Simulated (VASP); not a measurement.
Level of theory: PBE GGA with D4 dispersion, VASP's PBE PAW potentials (set 64) (plane waves; VASP).

The input files of a VASP run:

INCAR:
```
SYSTEM = MoTe2
PREC = Accurate
ENCUT = 520
EDIFF = 1E-6
NELM = 100
ALGO = Normal
LREAL = .FALSE.
LASPH = .TRUE.
ISMEAR = 0
SIGMA = 0.05
GGA = PE
IVDW = 13
LMAXMIX = 4
LWAVE = .FALSE.
LCHARG = .FALSE.
IBRION = 2
ISIF = 3
NSW = 60
EDIFFG = -0.02
```

File POSCAR:
```
MoTe2
1.0
  1.7516810832  -3.0340002195   0.0000000000
  1.7516810832   3.0340002195   0.0000000000
  0.0000000000   0.0000000000  13.7609340552
Te Mo
4 2
Cart
  1.7516810832   1.0113354292  12.1345738763
  1.7516810832  -1.0113354292   5.2541068487
  1.7516810832  -1.0113354292   1.6263601789
  1.7516810832   1.0113354292   8.5068272065
  1.7516810832   1.0113354292   3.4402335138
  1.7516810832  -1.0113354292  10.3207005414
```

**KPOINTS**
```
Automatic
0
G
  7 7 2
```

POTCAR, in this order: Te Mo_sv (PBE.64 set). Program: vasp_std.

Output of the run:

**OSZICAR**
```
       N       E                     dE             d eps       ncg     rms          rms(c)
DAV:   1     0.413387249335E+03    0.41339E+03   -0.27292E+04  1144   0.151E+03
DAV:   2    -0.124867272429E+02   -0.42587E+03   -0.41777E+03  1261   0.354E+02
DAV:   3    -0.363896136460E+02   -0.23903E+02   -0.23475E+02  1229   0.699E+01
DAV:   4    -0.371693956295E+02   -0.77978E+00   -0.77641E+00  1261   0.118E+01
DAV:   5    -0.371870144508E+02   -0.17619E-01   -0.17612E-01  1287   0.192E+00    0.220E+01
DAV:   6    -0.364063056630E+02    0.78071E+00   -0.86000E+00  1178   0.146E+01    0.910E+00
DAV:   7    -0.363590053680E+02    0.47300E-01   -0.84561E+00  1121   0.117E+01    0.642E+00
DAV:   8    -0.359367886700E+02    0.42222E+00   -0.18086E+00  1227   0.612E+00    0.329E+00
DAV:   9    -0.359375682996E+02   -0.77963E-03   -0.26576E-01  1311   0.231E+00    0.130E+00
DAV:  10    -0.359316197348E+02    0.59486E-02   -0.46301E-02  1243   0.109E+00    0.390E-01
DAV:  11    -0.359319375200E+02   -0.31779E-03   -0.23537E-03  1199   0.258E-01    0.268E-01
DAV:  12    -0.359318449494E+02    0.92571E-04   -0.33245E-04  1179   0.888E-02    0.172E-01
DAV:  13    -0.359318109300E+02    0.34019E-04   -0.11926E-04  1230   0.580E-02    0.883E-02
DAV:  14    -0.359318107335E+02    0.19654E-06   -0.10384E-05  1139   0.131E-02    0.644E-02
DAV:  15    -0.359318092362E+02    0.14973E-05   -0.22024E-06   880   0.765E-03    0.340E-02
DAV:  16    -0.359318074598E+02    0.17764E-05   -0.40894E-06   886   0.885E-03    0.139E-02
DAV:  17    -0.359318072442E+02    0.21551E-06   -0.46316E-07   636   0.344E-03
   1 F= -.39363928E+02 E0= -.39363928E+02  d E =-.393639E+02
       N       E                     dE             d eps       ncg     rms          rms(c)
DAV:   1    -0.359302600806E+02    0.15474E-02   -0.18080E-02  1078   0.921E-01    0.149E-01
DAV:   2    -0.359298723956E+02    0.38768E-03   -0.24344E-03  1152   0.287E-01    0.739E-02
DAV:   3    -0.359297684407E+02    0.10395E-03   -0.73113E-04  1243   0.104E-01    0.550E-02
DAV:   4    -0.359297446494E+02    0.23791E-04   -0.82938E-05  1192   0.501E-02    0.252E-02
DAV:   5    -0.359297435526E+02    0.10968E-05   -0.37357E-05  1239   0.308E-02    0.267E-02
DAV:   6    -0.359297436143E+02   -0.61723E-07   -0.24852E-05  1191   0.216E-02    0.565E-03
DAV:   7    -0.359297430704E+02    0.54392E-06   -0.25621E-06   798   0.896E-03
   2 F= -.39364144E+02 E0= -.39364144E+02  d E =-.216303E-03
```

OUTCAR:
```
------------------------ aborting loop because EDIFF is reached ----------------------------------------
  Edisp (eV):   -3.43440
  FORCE on cell =-STRESS in cart. coord.  units (eV):
  Direction    XX          YY          ZZ          XY          YZ          ZX
  --------------------------------------------------------------------------------------
  Total      -0.03414    -0.03414    -0.07164     0.00000     0.00000    -0.00000
  in kB      -0.37430    -0.37430    -0.78530     0.00000     0.00000    -0.00000
  external pressure =       -0.51 kB  Pullay stress =        0.00 kB
  volume of cell :      146.15
      direct lattice vectors                 reciprocal lattice vectors
     1.750694692 -3.032291741  0.000000000     0.285600912 -0.164891786 -0.000000000
     1.750694692  3.032291741  0.000000000     0.285600912  0.164891786 -0.000000000
     0.000000000  0.000000000 13.765792176     0.000000000  0.000000000  0.072643840
 POSITION                                       TOTAL-FORCE (eV/Angst)
 -----------------------------------------------------------------------------------
      1.75069      1.01077     12.14029         0.000000      0.000000      0.010706
      1.75069     -1.01077      5.25739         0.000000     -0.000000      0.010706
      1.75069     -1.01077      1.62551         0.000000     -0.000000     -0.010706
      1.75069      1.01077      8.50840         0.000000      0.000000     -0.010706
      1.75069      1.01077      3.44145        -0.000000      0.000000     -0.000000
      1.75069     -1.01077     10.32434        -0.000000     -0.000000     -0.000000
 -----------------------------------------------------------------------------------
    total drift:                               -0.000000      0.001610     -0.000023
  FREE ENERGIE OF THE ION-ELECTRON SYSTEM (eV)
  ---------------------------------------------------
  free  energy   TOTEN  =       -39.3641442071 eV

  energy  without entropy=      -39.3641442071  energy(sigma->0) =      -39.36414421

 reached required accuracy - stopping structural energy minimisation
```
(Selected blocks of OUTCAR.)

CONTCAR:
```
MoTe2
   1.00000000000000
     1.7506946923840596   -3.0322917411921835    0.0000000000000000
     1.7506946923840596    3.0322917411921835    0.0000000000000000
     0.0000000000000000    0.0000000000000000   13.7657921760239521
  Te              Mo
     4     2
Direct
     0.3333330000000032    0.6666669999999968    0.8819169660642451
     0.6666669999999968    0.3333330000000032    0.3819169660642451
     0.6666669999999968    0.3333330000000032    0.1180830339357549
     0.3333330000000032    0.6666669999999968    0.6180830339357549
     0.3333330000000032    0.6666669999999968    0.2500000000000000
     0.6666669999999968    0.3333330000000032    0.7500000000000000
```

### OUTCAR
```
 val. band max:        8.5133501889   @ k =   0.0000   0.0000   0.0000

 cond. band min:       9.2748343445   @ k =   0.2857   0.1429   0.0000


 Fermi energy:         8.7195518230

 k-point     1 :       0.0000    0.0000    0.0000
  band No.  band energies     occupation
      1     -52.3296      2.00000
      2     -52.3296      2.00000
      3     -26.5036      2.00000
      4     -26.5036      2.00000
      5     -26.3664      2.00000
      6     -26.3664      2.00000
      7     -26.3664      2.00000
      8     -26.3664      2.00000
      9      -4.6567      2.00000
     10      -4.2442      2.00000
     11      -3.8452      2.00000
     12      -3.2133      2.00000
     13       2.4522      2.00000
     14       3.9561      2.00000
     15       5.1900      2.00000
     16       6.6903      2.00000
     17       6.6903      2.00000
     18       6.7102      2.00000
     19       6.7102      2.00000
     20       7.3537      2.00000
     21       7.4621      2.00000
     22       7.4621      2.00000
     23       7.5072      2.00000
     24       7.5072      2.00000
     25       8.3034      2.00000
     26       8.5134      2.00000
     27      11.3972      0.00000
     28      11.3972      0.00000
     29      11.5669      0.00000
     30      11.5679      0.00000
     31      11.5981      0.00000

 k-point     2 :       0.1429   -0.0000    0.0000
  band No.  band energies     occupation
      1     -52.3277      2.00000
      2     -52.3276      2.00000
      3     -26.4979      2.00000
      4     -26.4979      2.00000
      5     -26.3923      2.00000
      6     -26.3923      2.00000
      7     -26.3724      2.00000
      8     -26.3724      2.00000
      9      -4.3652      2.00000
     10      -3.9586      2.00000
     11      -3.6247      2.00000
     12      -3.0260      2.00000
     13       2.7715      2.00000
     14       4.2518      2.00000
     15       5.0618      2.00000
     16       6.0518      2.00000
     17       6.1236      2.00000
...
```

Unless said otherwise, spin-orbit coupling is left out, though it shifts the bands of the heavy elements here.

The compound is MoTe2 in the 2H layered structure. This run relaxes it. The band edges printed are only the extremes on the 7×7×2 mesh, which misses the K point, so the gap between them is an upper bound at this level. Symmetry was kept, so distortions that lower it aren't found. The start is the result of an earlier pass.
